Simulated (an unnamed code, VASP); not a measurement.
# As (black arsenene monolayer) in two plane-wave programs

Wanted: the spread between two codes on one cell, functional and k mesh. The cell is taken from a series of runs on this material, whose earlier steps may have relaxed, scaled, displaced or heated it; both programs get it as it stands.

Main program and level: unnamed code; plane waves, with VASP 6.6.1 beside it; PBE with D3(BJ).

## 1. Set-up

The cell holds 4 atoms: 4 As. Cell: a = 4.516 Å, b = 3.697 Å, c = 20.405 Å, α = 90.0°, β = 90.0°, γ = 90.0°. Vacuum lies along c.

## 2. The unnamed code: single point, PBE with D3(BJ)

The unnamed code runs on its default PAW (the set named soft_2) files.

With cell and atoms fixed, the geometry can't cause a difference; cores, projectors, grids and the points listed under the comparison can.

File input.yaml:

```yaml
crystal:
  lattice:
    - [4.5155377861, 0.0, 0.0]
    - [0.0, 3.6968538025, 0.0]
    - [0.0, 0.0, 20.4045284577]
  atoms:
    - { symbol: As, position: [0.0629902471, 0.0, 0.4410797429] }
    - { symbol: As, position: [0.4370882189, 0.5, 0.4410785585] }
    - { symbol: As, position: [0.9370097529, 0.0, 0.5589202571] }
    - { symbol: As, position: [0.5629117811, 0.5, 0.5589214415] }
kpoints:
  mp_grid: { grid: [10, 12, 1] }
  band_path:
    path:
      - [0, 0, 0]
      - [0.5, 0, 0]
      - [0.5, 0.5, 0]
      - [0, 0, 0]
      - [0, 0.5, 0]
      - [0.5, 0.5, 0]
    npoints: 16
hamiltonian:
  xc: pbe
  dispersion: d3bj
scf:
  occupations: { method: fermi_dirac, width: 0.05 }
  convergence: { dr2_threshold: 1.0e-10 }
efield:
  axis: 3
  dipole_correction: true
  ramp_position: 0.97
  ramp_width: 0.06
  amplitude: 0
output:
  dos: { projected: true, e_range: [-6, 5] }
  bader: true
  write_potential: true
  write_density: true
  volumetric_format: npy
  elf: true
```

Command:

```sh
> dft run input.yaml --threads 2 --pin off --max-ram 3072MiB --backend cpu --events-out ev --progress --plain --runs-dir out
```

Numbers of over 12 decimals in the logs are rounded to 6 here.

The program printed:

```text
Engine: dft, x86_64-unknown-linux-gnu
Pseudopotentials: kind: paw
Pseudopotential: As, paw, valence charge 15, recommended cutoff 420 eV (normal), As.paw
Functional definition: PBE
  parameter kappa = 0.804
  parameter beta = 0.066725
  exchange = pbe_x(kappa = kappa, mu = beta*pi^2/3)
  correlation = pbe_c(beta = beta)
Crystal: 4 atoms, lattice volume = 340.619 Å³
Basis set: ecut = 420 eV, 6655 PW (Γ)
Bands: 36, of which v1, the nominal top of the filled ones, is band 30 counted from 1 (29 counted from 0)
Symmetry: 2 space group operations
k-points: 42 of 120 (time reversal used)
Non-local potential: As, projectors of the file, l = 0: 2, l = 1: 2, l = 2: 3, l = 3: 1
PAW form: soft (Blöchl's): semilocal exchange-correlation on the pseudo side does not see the compensation charge
PAW one-centre angular grid: As, 590 points (default); XC on 64 Gauss nodes
Initial density: superposition of atomic densities (neutral atoms: chi_scale 0, normalization atom), corrected by the library's trained network
Initial wavefunctions: pseudopotential atomic-orbital guess
Functional: x = pbe(κ = 0.804, μ = 0.219515), c = pbe(β = 0.066725)
SCF iter   1: F=—  HF=-19425.391640 eV  |F-HF|=—  |Δ(HF+E_count)|=         —  Δρ=1.07e-3  dr2=4.64e-3  ethr=1.77e-3  p=-0.000 e·Å  D=-4.92e-15 V/Å  ΔV_dip=0.00 eV  dr2_dipole=1.77e-12  V_vac-E_F(+/−)=4.13/4.13 eV  ⟨swp⟩=7.0  Hψ=6363  notcnv=0
efield: sawtooth ramp at fractional position 0.9700 (set: `efield.ramp_position`, or a place that a band, a saddle search or an elastic batch's reference lends), width 0.0600; the density the first Hamiltonian is built on has a dipole p = -0.000 e·Å; the dipole correction subtracts the counter field D = -4.92e-15 V/Å, which shifts the + side's vacuum level by +0.00 eV against the − side's; the planar-averaged density in the ramp window peaks in size at 8.7e-6 e/Å³
preconditioner: auto → Resta (q_TF=auto, 2.043 Å⁻¹)  ε∞=2.0  [insulator: Δε(μ)=0.492 eV  Ē_g=8.904 eV  σ=0.050 eV  W_gap=0.99  n_scr=44 (ndim 8)  ℏωp=9.0 eV  f_vac=0.696  D(μ)=0.01/eV (n_scr^D=0)  ε∞_Penn≈2.0  vacuum switching on, ρ_ref=5.7e-3 e/Å³]
SCF iter   2: F=—  HF=-19425.392894 eV  |F-HF|=—  |Δ(HF+E_count)|=   1.25e-3  Δρ=4.81e-4  dr2=5.66e-4  ethr=7.74e-6  p=-0.000 e·Å  D=-4.37e-7 V/Å  ΔV_dip=0.00 eV  dr2_dipole=2.72e-10  V_vac-E_F(+/−)=4.10/4.10 eV  ⟨swp⟩=2.2  Hψ=3267  notcnv=0  defer=26
SCF iter   3: F=—  HF=-19425.393554 eV  |F-HF|=—  |Δ(HF+E_count)|=   6.59e-4  Δρ=2.38e-4  dr2=1.25e-4  ethr=9.44e-7  p=0.000 e·Å  D=4.15e-6 V/Å  ΔV_dip=-0.00 eV  dr2_dipole=1.67e-9  V_vac-E_F(+/−)=4.07/4.07 eV  ⟨swp⟩=3.1  Hψ=2827  notcnv=0  defer=27
SCF iter   4: F=—  HF=-19425.393873 eV  |F-HF|=—  |Δ(HF+E_count)|=   3.19e-4  Δρ=3.98e-5  dr2=5.62e-6  ethr=2.08e-7  p=-0.000 e·Å  D=-1.82e-5 V/Å  ΔV_dip=0.00 eV  dr2_dipole=3.38e-8  V_vac-E_F(+/−)=4.05/4.05 eV  ⟨swp⟩=2.2  Hψ=1951  notcnv=0  defer=27
SCF iter   5: F=—  HF=-19425.393877 eV  |F-HF|=—  |Δ(HF+E_count)|=   3.44e-6  Δρ=1.15e-5  dr2=1.21e-6  ethr=9.37e-9  p=0.000 e·Å  D=4.81e-5 V/Å  ΔV_dip=-0.00 eV  dr2_dipole=2.43e-7  V_vac-E_F(+/−)=4.05/4.05 eV  ⟨swp⟩=3.0  Hψ=3135  notcnv=0  defer=27
SCF iter   6: F=—  HF=-19425.393878 eV  |F-HF|=—  |Δ(HF+E_count)|=   1.14e-6  Δρ=1.02e-5  dr2=3.82e-6  ethr=2.02e-9  p=-0.000 e·Å  D=-9.97e-5 V/Å  ΔV_dip=0.00 eV  dr2_dipole=1.03e-6  V_vac-E_F(+/−)=4.05/4.05 eV  ⟨swp⟩=3.0  Hψ=2814  notcnv=0  defer=27  recentre
SCF iter   7: F=—  HF=-19425.393877 eV  |F-HF|=—  |Δ(HF+E_count)|=   2.88e-7  Δρ=3.01e-6  dr2=8.09e-8  ethr=2.02e-9  p=0.000 e·Å  D=1.24e-5 V/Å  ΔV_dip=-0.00 eV  dr2_dipole=1.57e-8  V_vac-E_F(+/−)=4.05/4.05 eV  ⟨swp⟩=2.0  Hψ=1692  notcnv=0  defer=27
SCF iter   8: F=—  HF=-19425.393878 eV  |F-HF|=—  |Δ(HF+E_count)|=   1.68e-7  Δρ=6.59e-7  dr2=1.54e-9  ethr=1.35e-10  p=0.000 e·Å  D=8.70e-7 V/Å  ΔV_dip=-0.00 eV  dr2_dipole=8.02e-11  V_vac-E_F(+/−)=4.05/4.05 eV  ⟨swp⟩=2.1  Hψ=1735  notcnv=0  defer=27
SCF iter   9: F=—  HF=-19425.393878 eV  |F-HF|=—  |Δ(HF+E_count)|=   2.82e-9  Δρ=1.47e-7  dr2=1.27e-10  ethr=2.57e-12  p=-0.000 e·Å  D=-6.53e-8 V/Å  ΔV_dip=0.00 eV  dr2_dipole=4.50e-14  V_vac-E_F(+/−)=4.05/4.05 eV  ⟨swp⟩=2.0  Hψ=2706  notcnv=0  defer=27
SCF iter  10: F=-19425.393878 eV  HF=-19425.393878 eV  |F-HF|=9.46e-11  |Δ(HF+E_count)|=  2.91e-11  Δρ=7.32e-8  dr2=3.02e-11  ethr=1.00e-12  p=-0.000 e·Å  D=-4.42e-9 V/Å  ΔV_dip=0.00 eV  dr2_dipole=2.00e-15  V_vac-E_F(+/−)=4.05/4.05 eV  ⟨swp⟩=7.4  Hψ=4844  notcnv=0
SCF 1 converged in 10 iterations: F = -19425.393878 eV  dr2 = 3.02e-11
  greatest PAW one-centre occupation: 0.999 electrons in one spin orbital (limit 2), on the As atom at site 3 (counted from 0), in its partial waves of l = 2
NSCF: frozen V_eff on 81 k-points
efield: sawtooth ramp at fractional position 0.9700 (kept from the solve that this one continues, or follows in the run), width 0.0600; the density the first Hamiltonian is built on has a dipole p = -0.000 e·Å; the dipole correction subtracts the counter field D = -4.42e-9 V/Å, which shifts the + side's vacuum level by +0.00 eV against the − side's; the planar-averaged density in the ramp window peaks in size at 3.0e-7 e/Å³
WARN: The output density's exchange-correlation potential varies sharply where the density is thin. Do not read a vacuum level from v_tot or v_xc, or from such a field of the output density. On a cell that repeats whose density bears no net charge and no dipole along the vacuum's axis use v_es (v_loc + v_h of the components); under efield.dipole_correction with no amplitude use v_es + v_field, which holds any externa [...]
SCF converged after 10 iterations
Free energy (F): -19425.393878 eV
Harris-Foulkes:  -19425.393878 eV  (|F-HF|=9.46e-11)
Internal energy: -19425.393732 eV  (E = F + TS)
E sigma→0 (E₀):  -19425.393805 eV
Entropy (-TS):   -0.000146 eV (-0.037 meV/atom)
Fermi energy:    -0.337270 eV
Dipole field:    D = 0.000000 V/Å  (p = 0.000000 e·Å, saw-weighted, corrected)
Work function:   Φ+ = 4.0474 eV   Φ− = 4.0474 eV
Levels:          The Fermi level and band energies are counted from a zero that moves with the ramp; work functions are not
--- Per-component energies (eV) ---
  E_band       = -1588.033663
  E_kinetic    = 409.257643
  E_local      = -47535.125854  (includes V_loc(G=0)·N_el)
  E_nonlocal   = -2682.721832
  E_hartree    = 23802.182003
  E_xc         = -315.943681
  E_vxc        = -315.382805  (∫ρ·V_xc dr)
  E_paw        = -7338.595911  (= ΣΔE_a)
  E_vpaw       = 931.575190  (= ΣTr[D̂ρ^β])
  E_aug_tail   = 0.000029  (compensation charges beyond the density's cutoff)
  E_efield     = 0.000000  (sawtooth field / dipole correction)
  E_vefield    = 0.000000  (∫n·V_field dr)
  E_ewald      = 14236.583091
  E_disp       = -1.029219  (pairwise vdW)
  E_smearing   = -0.000146  (= −TS)
  E_closure    = 0.000000  (closes the sum)
  Σ components = -19425.393878   (vs F -19425.393878, Δ=0.00e0)
--- Band table (eV; the first three rows and the last of 42) ---
  k-point 0: bands = [... 26 lower, -3.7225, -2.5316, -2.0611, -0.8172, -0.0987, 1.3201, 1.8942, 2.5997, ... 2 higher]
  k-point 1: bands = [... 26 lower, -3.9294, -2.4842, -2.2764, -0.8787, -0.0329, 1.7817, 2.1771, 2.1933, ... 2 higher]
  k-point 2: bands = [... 26 lower, -4.3094, -2.6373, -2.3601, -1.0723, 0.1622, 1.3436, 2.3867, 2.8230, ... 2 higher]
  k-point 41: bands = [... 26 lower, -4.7891, -4.7885, -2.3591, -2.3581, 1.8883, 1.8894, 4.0001, 4.0004, ... 2 higher]
--- Bader charges: 4 sites ---
  site symbol  charge [e]  shift [e]
     0     As     -0.0001     0.0000
     1     As      0.0000     0.0000
     2     As      0.0000     0.0000
     3     As      0.0000     0.0000
  estimated error of the sums over rays = 2.2e-4 e
```

Elapsed: 1.9 min, on 2 threads of AMD EPYC 7R43 (Zen 3), shared host.

## 3. VASP: single point, PBE with D3(BJ)

The same cell, functional, mesh and smearing now go to VASP, with its own data sets.

Lines of VASP's logs that name or quote its potential files are left out.

File INCAR:

```
SYSTEM = As
PREC = Accurate
ENCUT = 400
EDIFF = 1E-06
NELM = 120
ISMEAR = -1
SIGMA = 0.05
LREAL = .FALSE.
ALGO = Normal
GGA = PE
IVDW = 12
NBANDS = 16
LORBIT = 11
LWAVE = .FALSE.
LCHARG = .FALSE.
ISIF = 2
LDIPOL = .TRUE.
IDIPOL = 3
DIPOL = 0.5 0.5 0.5
LVHAR = .TRUE.
LASPH = .TRUE.
GGA_COMPAT = .FALSE.
EFERMI = MIDGAP
NELMDL = -8
```

File POSCAR:

```
As
1.0
    4.5155377861      0.0000000000      0.0000000000
    0.0000000000      3.6968538025      0.0000000000
    0.0000000000      0.0000000000     20.4045284577
As
4
Direct
    0.0629902471      0.0000000000      0.4410797429
    0.4370882189      0.5000000000      0.4410785585
    0.9370097529      0.0000000000      0.5589202571
    0.5629117811      0.5000000000      0.5589214415
```

File KPOINTS:

```
Automatic mesh
0
Gamma
10 12 1
0 0 0
```

PAW data sets: As (PBE family, release 64).

Command:

```sh
> mpirun -np 1 vasp_std
```

The program printed:

```text
[banner, memory and clock lines left out]
running    1 mpi-ranks, on    1 nodes
 distrk:  each k-point on    1 cores,    1 groups
 distr:  one band on    1 cores,    1 groups

 POSCAR found type information on POSCAR As
 POSCAR found :  1 types and       4 ions
 LDA part: xc-table for (Slater+PW92), standard interpolation
 POSCAR, INCAR and KPOINTS ok, starting setup
 FFT: planning ... GRIDC
 FFT: planning ... GRID_SOFT
 FFT: planning ... GRID
 WAVECAR not read
 entering main loop
       N       E                     dE             d eps       ncg     rms          rms(c)
DAV:   1     0.119605454092E+03    0.11961E+03   -0.53791E+03  1344   0.705E+02
DAV:   2    -0.478897213260E+01   -0.12439E+03   -0.11934E+03  2040   0.139E+02
DAV:   3    -0.183187581144E+02   -0.13530E+02   -0.13478E+02  1840   0.555E+01
DAV:   4    -0.186052743304E+02   -0.28652E+00   -0.28609E+00  1840   0.985E+00
DAV:   5    -0.186112137676E+02   -0.59394E-02   -0.59386E-02  1768   0.126E+00
DAV:   6    -0.186114123138E+02   -0.19855E-03   -0.19854E-03  1952   0.225E-01
DAV:   7    -0.186114169847E+02   -0.46709E-05   -0.46711E-05  1760   0.283E-02
DAV:   8    -0.186114172090E+02   -0.22427E-06   -0.22410E-06  1680   0.586E-03    0.475E+00
DAV:   9    -0.185430090354E+02    0.68408E-01   -0.32608E-02  1536   0.934E-01    0.285E+00
DAV:  10    -0.184949458192E+02    0.48063E-01   -0.78579E-02  1696   0.144E+00    0.178E-01
DAV:  11    -0.184924385695E+02    0.25072E-02   -0.41959E-03  1776   0.334E-01    0.752E-02
DAV:  12    -0.184907214671E+02    0.17171E-02   -0.13569E-03  1768   0.166E-01    0.414E-02
DAV:  13    -0.184908677979E+02   -0.14633E-03   -0.26327E-04  1568   0.742E-02    0.202E-02
DAV:  14    -0.184912772315E+02   -0.40943E-03   -0.27674E-04  1568   0.654E-02    0.150E-02
DAV:  15    -0.184918556610E+02   -0.57843E-03   -0.69965E-05  1480   0.449E-02    0.578E-03
DAV:  16    -0.184920953208E+02   -0.23966E-03   -0.11770E-05  1640   0.182E-02    0.317E-03
DAV:  17    -0.184922221296E+02   -0.12681E-03   -0.50124E-06  1496   0.789E-03    0.152E-03
DAV:  18    -0.184922519316E+02   -0.29802E-04   -0.35231E-06  1456   0.597E-03    0.741E-04
DAV:  19    -0.184922626193E+02   -0.10688E-04   -0.32951E-07  1304   0.183E-03    0.554E-04
DAV:  20    -0.184922805521E+02   -0.17933E-04   -0.16453E-06  1408   0.327E-03    0.545E-04
DAV:  21    -0.184922876042E+02   -0.70522E-05   -0.28026E-07  1296   0.154E-03    0.184E-04
DAV:  22    -0.184922886410E+02   -0.10367E-05   -0.17138E-08  1200   0.467E-04    0.120E-04
DAV:  23    -0.184922892726E+02   -0.63167E-06   -0.16695E-08  1096   0.392E-04
   1 F= -.19521416E+02 E0= -.19521342E+02  d E =-.148595E-03
```

Parts of OUTCAR (step 3):

```text
ion  position               nearest neighbor table
   1  0.063  0.000  0.441-   3 2.47   2 2.50   2 2.50
   2  0.437  0.500  0.441-   4 2.47   1 2.50   1 2.50
   3  0.937  0.000  0.559-   1 2.47   4 2.50   4 2.50
   4  0.563  0.500  0.559-   2 2.47   3 2.50   3 2.50

  LATTYP: Found a simple orthorhombic cell.
 ALAT       =     3.6968538025
 B/A-ratio  =     1.2214542493
 C/A-ratio  =     5.5194307235

 Subroutine GETGRP returns: Found  4 space group operations
 (whereof  4 operations were pure point group operations)

The static configuration has the point symmetry C_2h.

 Found     42 irreducible k-points:

   k-points           NKPTS =     42   k-points in BZ     NKDIM =     42   number of bands    NBANDS=     16

   dimension x,y,z NGX =    30 NGY =   24 NGZ =  140
   dimension x,y,z NGXF=    60 NGYF=   48 NGZF=  280

   ENCUT  =  400.0 eV  29.40 Ry    5.42 a.u.   7.36  6.03 33.27*2*pi/ulx,y,z

   NELECT =      20.0000    total number of electrons

 k-points in reciprocal lattice and weights: Automatic mesh
   0.00000000  0.00000000  0.00000000       0.008
   0.10000000  0.00000000  0.00000000       0.017
   0.20000000  0.00000000  0.00000000       0.017
   0.30000000  0.00000000  0.00000000       0.017
   0.40000000  0.00000000  0.00000000       0.017
   0.50000000  0.00000000  0.00000000       0.008
   0.00000000  0.08333333  0.00000000       0.017
   0.10000000  0.08333333  0.00000000       0.033
   0.20000000  0.08333333  0.00000000       0.033
[...]
0.40000000  0.50000000  0.00000000       0.017
   0.50000000  0.50000000  0.00000000       0.008

 dipolmoment           0.000000      0.000000     -0.000000 electrons x Angstroem

 average (electrostatic) potential at core
       1 -56.9125       2 -56.9127       3 -56.9125       4 -56.9127

 E-fermi :  -1.6795

 k-point     1 :       0.0000    0.0000    0.0000
  band No.  band energies     occupation
    ...
      6      -6.0046      2.00000
      7      -5.0762      2.00000
      8      -3.8691      2.00000
      9      -3.4097      2.00000
     10      -2.1471      1.99983
     11      -1.4417      0.01707
     12      -0.0449      0.00000
     13       0.5327      0.00000
     14       1.2552      0.00000
     15       1.9060      0.00000
    ...

 k-point     2 :       0.1000    0.0000    0.0000
  band No.  band energies     occupation
    ...
      6      -5.7916      2.00000
      7      -5.0213      2.00000
      8      -3.6253      2.00000
      9      -3.4039      2.00000
     10      -2.4546      2.00000
     11      -1.2167      0.00019
     12       0.0338      0.00000
     13       0.3458      0.00000
     14       1.0855      0.00000
     15       1.9775      0.00000
    ...

 k-point     3 :       0.2000    0.0000    0.0000
  band No.  band energies     occupation
    ...
      6      -5.2345      2.00000
      7      -4.8604      2.00000
      8      -3.4062      2.00000
      9      -3.0253      2.00000
     10      -3.0050      2.00000
     11      -0.8537      0.00000
     12      -0.1791      0.00000
     13       0.2260      0.00000
     14       0.7195      0.00000
     15       2.1906      0.00000
    ...

 Edisp (eV)   -1.02913

  Total       0.12226     0.17708     0.18118     0.00000     0.00000     0.00290
  in kB       0.57508     0.83296     0.85223     0.00000     0.00000     0.01363
  external pressure =        0.75 kB  Pullay stress =        0.00 kB

  energy-cutoff  :      400.00
  volume of cell :      340.62
      direct lattice vectors                 reciprocal lattice vectors
     4.515537786  0.000000000  0.000000000     0.221457564  0.000000000  0.000000000
     0.000000000  3.696853803  0.000000000     0.000000000  0.270500283  0.000000000
     0.000000000  0.000000000 20.404528458     0.000000000  0.000000000  0.049008729

 POSITION                                       TOTAL-FORCE (eV/Angst)
 -----------------------------------------------------------------------------------
      0.28443      0.00000      9.00002        -0.042800      0.000000     -0.041779
      1.97369      1.84843      9.00000         0.041591      0.000000     -0.041183
      4.23110      0.00000     11.40450         0.042800      0.000000      0.041779
      2.54185      1.84843     11.40453        -0.041591      0.000000      0.041183
 -----------------------------------------------------------------------------------
    total drift:                                0.000000     -0.000000      0.000000

  FREE ENERGIE OF THE ION-ELECTRON SYSTEM (eV)
  ---------------------------------------------------
  free  energy   TOTEN  =       -19.5214160394 eV

  energy  without entropy=      -19.5212674448  energy(sigma->0) =      -19.52134174

 vacuum level on the upper side and lower side of the slab         2.374         2.374

 total charge
# of ion       s       p       d       tot
------------------------------------------
    1        1.291   1.381   0.044   2.716
    2        1.291   1.381   0.044   2.716
    3        1.291   1.381   0.044   2.716
    4        1.291   1.381   0.044   2.716
--------------------------------------------------
tot          5.165   5.523   0.177  10.865

[... 3 further parts left out ...]
```

## 4. Differences

Known differences besides the potentials themselves: the data sets hold 60 valence electrons in the unnamed code (on its default PAW (the set named soft_2) files) and 20 in VASP; the cutoff is 420 eV in the unnamed code and 400 eV in VASP. Total energies have different zeros and are not compared.

The two programs side by side:

```
              quantity  unnamed  VASP  difference
gap on the k mesh (eV)   0.488  0.486      +0.002
```

A gap on the mesh is an upper bound, since the band edges may lie between its points. Where the cell holds vacuum, a pressure given here is an average over it and none of the material.

## 5. Results

```
difference in gap on the k mesh (single point, PBE with D3(BJ)) : 0.0015 eV
```

In words: The difference in gap on the k mesh is 0.0015 eV (single point, PBE with D3(BJ)), within the 0.08 eV picked in this series as the mark of a large difference. The data sets hold unlike numbers of valence electrons (60 in the unnamed code and 20 in VASP), so part of the differences may come from the potentials. How closely two codes agree says nothing of how well the functional describes the real material.

[Lines on the potential files, build, host, timing and source positions are cut from VASP's logs without a mark.]

[Logs are printed without paths, hosts, clocks, repeated set-up lines and the standing remarks that a program may print on its own settings, such as how far it seeks lower states.]

[Hosts, paths, dates, database ids (printed as entryN), source tags and the programs' standing remarks are cut or masked in the printed files.]

[VASP runs that did not converge can be left out without a line of their own.]
